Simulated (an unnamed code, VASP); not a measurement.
Two plane-wave programs on Be16B (a cell with a defect)

```
Be B
1.0
    -2.29000   -3.96640    0.00000
     3.43500   -1.98320    0.00000
     0.00000    0.00000    7.17686
Be B
16 1
Direct
  0.78541 0.53224 0.99304
  0.50986 0.37093 0.25666
  0.74924 0.51801 0.50800
  0.48891 0.41413 0.74515
  0.55317 0.06798 0.03411
  0.26002 0.86219 0.26355
  0.43759 0.99855 0.55088
  0.08844 0.72558 0.72190
  0.28193 0.54154 0.99190
  0.00081 0.34053 0.24185
  0.23569 0.48666 0.48460
  0.04819 0.23912 0.73517
  0.03114 0.00760 0.99838
  0.75673 0.84194 0.25546
  0.95844 0.00545 0.48881
  0.71355 0.89831 0.76982
  0.35263 0.97309 0.83017
```

Alike in both runs: functional PBE; dispersion D3(BJ); k mesh 4 × 4 × 3; occupations gaussian, width 0.15 eV; no spin polarisation.

The unnamed code relaxed the structure, and its values are those at the end. VASP's run is a single point on that final structure, the one shown.

|  | VASP | unnamed code |
| --- | --- | --- |
| version | VASP 6.6.1 | unnamed code |
| potentials or method | VASP PAW PBE potentials, release 64 (Be, B) | scalar-relativistic, plane waves, PAW |
| plane-wave cutoff (eV) | 520 | 420 |
| valence electrons in the cell | 35 | 35 |

|  | VASP | unnamed code | unnamed code less VASP |
| --- | --- | --- | --- |
| rms of the force components (eV/Å) | 0.006 | 0.004 | -0.0021 |
| dispersion energy (meV/atom) | -354.2 | -354.2 | -0.06 |

Caveats: the k mesh is coarse (spacing up to 0.40 Å⁻¹), so the values aren't converged.

Run times:

|  | unnamed code | VASP |
| --- | --- | --- |
| wall time | 99 s | not given |
| run on | 1 thread | 1 core |
| processor | Intel Xeon Platinum 8488C (Sapphire Rapids) | Intel Xeon 6975P-C (Granite Rapids) |
| launch command | `dft run input.yaml --threads 1 --pin off --max-ram 3072MiB --backend cpu --events-out ev --progress --plain --runs-dir out` | `mpirun -np 1 vasp_std > vasp.out` |

Each run was timed once on a shared host, so it is rough. The unnamed code's time covers its whole relaxation, of 18 steps. The unnamed code was a development build. These times show the scale of the cost.
